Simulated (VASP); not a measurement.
Level of theory: PBEsol GGA, VASP's PBE PAW potentials (set 64) (plane waves; VASP 6.6.1).

Input for VASP

### INCAR
```
# general
SYSTEM = Al2O3
PREC   = Accurate
ENCUT  = 620
LREAL  = .FALSE.
LASPH  = .TRUE.

# electronic loop
EDIFF  = 1E-6
NELM   = 100
ALGO   = Normal

# smearing
ISMEAR = 0
SIGMA  = 0.05

# functional
GGA    = PS

# ions
IBRION = 2
NSW    = 40
ISIF   = 4
EDIFFG = -0.005

# output
LWAVE  = .FALSE.
LCHARG = .FALSE.
```

File POSCAR:
```
Al2O3
1
    4.6421243116    -2.4338557838    -0.0011019240
    4.6421243116     2.4338557838    -0.0011019240
    3.3670129503     0.0000000000     4.0169884248
Al O
4 6
Direct
  0.8520018996   0.8520018996   0.8520018996
  0.3520018996   0.3520018996   0.3520018996
  0.1479981004   0.1479981004   0.1479981004
  0.6479981004   0.6479981004   0.6479981004
  0.4440511700   0.0559488300   0.7500000000
  0.0559488300   0.7500000000   0.4440511700
  0.5559488300   0.9440511700   0.2500000000
  0.2500000000   0.5559488300   0.9440511700
  0.9440511700   0.2500000000   0.5559488300
  0.7500000000   0.4440511700   0.0559488300
```

File KPOINTS:
```
K-points
0
Gamma
 6 6 6
```

POTCAR, in this order: Al O (PBE.64 set). Program: vasp_std.

Output of the run:

**OUTCAR**
```
 ion  position               nearest neighbor table
   1  0.852  0.852  0.852-   9 1.90   7 1.90   8 1.90   6 2.01  10 2.01   5 2.01   4 2.71   3 2.85
                             3 2.85   3 2.85   4 3.29   4 3.29   4 3.29
   2  0.352  0.352  0.352-  10 1.90   5 1.90   6 1.90   8 2.01   9 2.01   7 2.01   3 2.71   4 2.85
                             4 2.85   4 2.85   3 3.29   3 3.29   3 3.29
   3  0.148  0.148  0.148-   6 1.90   5 1.90  10 1.90   9 2.01   8 2.01   7 2.01   2 2.71   1 2.85
                             1 2.85   1 2.85   2 3.29   2 3.29   2 3.29
   4  0.648  0.648  0.648-   8 1.90   7 1.90   9 1.90  10 2.01   6 2.01   5 2.01   1 2.71   2 2.85
                             2 2.85   2 2.85   1 3.29   1 3.29   1 3.29
   5  0.444  0.056  0.750-   2 1.90   3 1.90   1 2.01   4 2.01
   6  0.056  0.750  0.444-   3 1.90   2 1.90   1 2.01   4 2.01
   7  0.556  0.944  0.250-   1 1.90   4 1.90   3 2.01   2 2.01
   8  0.250  0.556  0.944-   4 1.90   1 1.90   2 2.01   3 2.01
   9  0.944  0.250  0.556-   1 1.90   4 1.90   3 2.01   2 2.01
  10  0.750  0.444  0.056-   2 1.90   3 1.90   4 2.01   1 2.01
  LATTYP: Found a trigonal (rhomboedric) cell.
 ALAT       =     5.2414667141
 COS(alpha) =     0.5687649889
 Subroutine PRICEL returns:
 Original cell was already a primitive cell.
 Subroutine GETGRP returns: Found 12 space group operations
The static configuration has the point symmetry S_6 .
 The point group associated with its full space group is D_3d.
The dynamic configuration has the point symmetry S_6 .
 Subroutine INISYM returns: Found 12 space group operations
...
```

OSZICAR:
```
       N       E                     dE             d eps       ncg     rms          rms(c)
DAV:   1     0.285961942884E+03    0.28596E+03   -0.28274E+04  1920   0.175E+03
DAV:   2    -0.690912142180E+02   -0.35505E+03   -0.34459E+03  2560   0.333E+02
DAV:   3    -0.853763661182E+02   -0.16285E+02   -0.16234E+02  2298   0.787E+01
DAV:   4    -0.855351098526E+02   -0.15874E+00   -0.15854E+00  2304   0.870E+00
DAV:   5    -0.855373170913E+02   -0.22072E-02   -0.22069E-02  2202   0.104E+00    0.160E+01
DAV:   6    -0.785674910464E+02    0.69698E+01   -0.31622E+01  2226   0.304E+01    0.593E+00
DAV:   7    -0.785134855157E+02    0.54006E-01   -0.51132E-01  2256   0.436E+00    0.313E+00
DAV:   8    -0.784789952855E+02    0.34490E-01   -0.59272E-02  2250   0.224E+00    0.599E-01
DAV:   9    -0.784799621483E+02   -0.96686E-03   -0.83695E-03  2280   0.582E-01    0.308E-01
DAV:  10    -0.784803113143E+02   -0.34917E-03   -0.55284E-04  2268   0.165E-01    0.554E-02
DAV:  11    -0.784802720487E+02    0.39266E-04   -0.28067E-04  2268   0.990E-02    0.260E-02
DAV:  12    -0.784802730363E+02   -0.98763E-06   -0.14392E-05  2292   0.249E-02    0.494E-03
DAV:  13    -0.784802725473E+02    0.48900E-06   -0.27296E-06  1728   0.978E-03
   1 F= -.78480273E+02 E0= -.78480273E+02  d E =-.784803E+02
       N       E                     dE             d eps       ncg     rms          rms(c)
DAV:   1    -0.784814226017E+02   -0.11496E-02   -0.45193E-01  2064   0.470E+00    0.185E-01
DAV:   2    -0.784817131343E+02   -0.29053E-03   -0.79724E-03  2304   0.578E-01    0.108E-01
DAV:   3    -0.784814772853E+02    0.23585E-03   -0.23701E-04  2292   0.126E-01    0.384E-02
DAV:   4    -0.784814555781E+02    0.21707E-04   -0.11746E-04  2286   0.740E-02    0.804E-03
DAV:   5    -0.784814552482E+02    0.32993E-06   -0.12838E-05  2250   0.249E-02    0.270E-03
DAV:   6    -0.784814551499E+02    0.98261E-07   -0.65737E-07  1410   0.594E-03
   2 F= -.78481455E+02 E0= -.78481455E+02  d E =-.118260E-02
       N       E                     dE             d eps       ncg     rms          rms(c)
DAV:   1    -0.784814616200E+02   -0.63719E-05   -0.21825E-03  2082   0.327E-01    0.131E-02
DAV:   2    -0.784814629282E+02   -0.13081E-05   -0.37928E-05  2304   0.399E-02    0.757E-03
DAV:   3    -0.784814617671E+02    0.11610E-05   -0.10543E-06  1410   0.879E-03    0.271E-03
DAV:   4    -0.784814616727E+02    0.94430E-07   -0.69197E-07  1230   0.598E-03
   3 F= -.78481462E+02 E0= -.78481462E+02  d E =-.118913E-02
       N       E                     dE             d eps       ncg     rms          rms(c)
DAV:   1    -0.784814612048E+02    0.56232E-06   -0.15049E-04  2082   0.860E-02    0.325E-03
DAV:   2    -0.784814612996E+02   -0.94763E-07   -0.23345E-06  1762   0.101E-02
   4 F= -.78481461E+02 E0= -.78481461E+02  d E =-.118875E-02
       N       E                     dE             d eps       ncg     rms          rms(c)
DAV:   1    -0.784814894361E+02   -0.28231E-04   -0.40998E-03  2004   0.449E-01    0.252E-02
DAV:   2    -0.784814867007E+02    0.27354E-05   -0.80296E-05  2298   0.584E-02    0.144E-02
DAV:   3    -0.784814815202E+02    0.51805E-05   -0.60303E-06  2304   0.191E-02    0.345E-03
DAV:   4    -0.784814813620E+02    0.15820E-06   -0.14513E-06  1330   0.836E-03
   5 F= -.78481481E+02 E0= -.78481481E+02  d E =-.200624E-04
```

### OUTCAR
```
------------------------ aborting loop because EDIFF is reached ----------------------------------------
  FORCE on cell =-STRESS in cart. coord.  units (eV):
  Direction    XX          YY          ZZ          XY          YZ          ZX
  --------------------------------------------------------------------------------------
  Total       -7.3539972     -7.3268430     -7.3295766      0.0000000      0.0000000     -0.0086175
  in kB     -129.7793088   -129.3001065   -129.3483486      0.0000000      0.0000000     -0.1520767
  external PRESSURE =    -129.4759213 kB  Pullay stress =       0.0000000 kB
  volume of cell :       90.79
      direct lattice vectors                 reciprocal lattice vectors
     4.647174114 -2.432322739  0.001429181     0.107620058 -0.205564826 -0.090363219
     4.647174114  2.432322739  0.001429181     0.107620058  0.205564826 -0.090363219
     3.372865911 -0.000000000  4.016988647    -0.000076579  0.000000000  0.249007000
 POSITION                                       TOTAL-FORCE (eV/Angst)
 -----------------------------------------------------------------------------------
     10.79397     -0.00000      3.42539         0.002406      0.000000      0.000764
      4.46036     -0.00000      1.41546         0.002406      0.000000      0.000764
      1.87324     -0.00000      0.59446        -0.002406      0.000000     -0.000764
      8.20685     -0.00000      2.60438        -0.002406      0.000000     -0.000764
      4.85324     -0.94768      3.01346         0.000000      0.000890     -0.000000
      5.24214      1.69000      1.78795         0.000233     -0.000445     -0.000734
      7.81398      0.94768      1.00639         0.000000     -0.000890     -0.000000
      6.92858      0.74232      3.79644         0.000233      0.000445     -0.000734
      7.42507     -1.69000      2.23190        -0.000233      0.000445      0.000734
      5.73864     -0.74232      0.22340        -0.000233     -0.000445      0.000734
 -----------------------------------------------------------------------------------
    total drift:                               -0.000000     -0.000000     -0.000000
  FREE ENERGIE OF THE ION-ELECTRON SYSTEM (eV)
  ---------------------------------------------------
  free  energy   TOTEN  =       -78.4814813620 eV

  energy  without entropy=      -78.4814813620  energy(sigma->0) =      -78.48148136

 reached required accuracy - stopping structural energy minimisation
```
(Selected blocks of OUTCAR.)

File CONTCAR:
```
Al2O3
   1.00000000000000
     4.6471741139173393   -2.4323227388116564    0.0014291811429840
     4.6471741139173393    2.4323227388116564    0.0014291811429840
     3.3728659107713632   -0.0000000000000000    4.0169886469267206
  Al              O
     4     6
Direct
     0.8521186488904989    0.8521186488904989    0.8521186488905007
     0.3521186488904989    0.3521186488904989    0.3521186488905008
     0.1478813511095011    0.1478813511095011    0.1478813511094993
     0.6478813511095011    0.6478813511095011    0.6478813511094993
     0.4448103378410069    0.0551896621589931    0.7500000000000000
     0.0551896621589375    0.7499999999999445    0.4448103378411203
     0.5551896621589931    0.9448103378410069    0.2500000000000000
     0.2499999999999444    0.5551896621589374    0.9448103378411205
     0.9448103378410626    0.2500000000000556    0.5551896621588795
     0.7500000000000555    0.4448103378410624    0.0551896621588796
```

The compound is Al2O3 in the corundum structure. This cell is one point of a volume scan, at 1.06 of the reference volume. Symmetry was kept, so distortions that lower it aren't found.
